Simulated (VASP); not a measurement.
Input:

```xyz
6
Lattice="4.5518 0.0000 0.0000 0.0000 4.6033 0.0000 0.0000 0.0000 3.0870" Properties=species:S:1:pos:R:3 pbc="T T T"
V      0.0000     0.0000     1.5435
V      2.2759     2.3017     0.0000
O      1.3212     1.4193     1.5435
O      3.2305     3.1840     1.5435
O      3.5971     0.8823     0.0000
O      0.9546     3.7210     0.0000
```

Level of theory: PBEsol GGA, VASP's PBE PAW potentials (set 64) (plane waves; VASP). Numerical set-up: 400 eV cut-off, 4×4×5 Γ-centred mesh, Gaussian smearing of 0.14 eV, potentials V_sv O.

At this cut-off the stress carries a Pulay error, which pulls relaxed volumes low. The run has a spin-polarised start. Other spin orders were not tried in this run.

Task: Predict the cell moment, energy per atom (σ→0), pressure, band gap (on the k-mesh) with the smallest direct gap where there is one.

Result: 
- band gap (on the k-mesh) = none (metal, semimetal or under 0.01 eV)
- cell moment = 2.00 μB
- energy per atom (σ→0) = -8980 meV/atom
- pressure = -30.70 GPa

Task: Give the moment on each site (PAW-sphere projection).

Result: 
| site | moment (μB) |
|---|---|
| V1 | 1.10 |
| V2 | 1.10 |
| O3 | -0.08 |
| O4 | -0.08 |
| O5 | -0.08 |
| O6 | -0.08 |

For the energy, only differences to runs with the same potentials and settings are physical.

The structure comes from a computed database's VO2 entry (Pnnm); how it stands against other phases isn't given here. The cell was not relaxed at this level and is stretched well beyond its equilibrium volume here, hence the large negative pressure. The k-mesh is coarse (spacing up to 0.41 per Å, 2π included), so the numbers may not be converged in it.
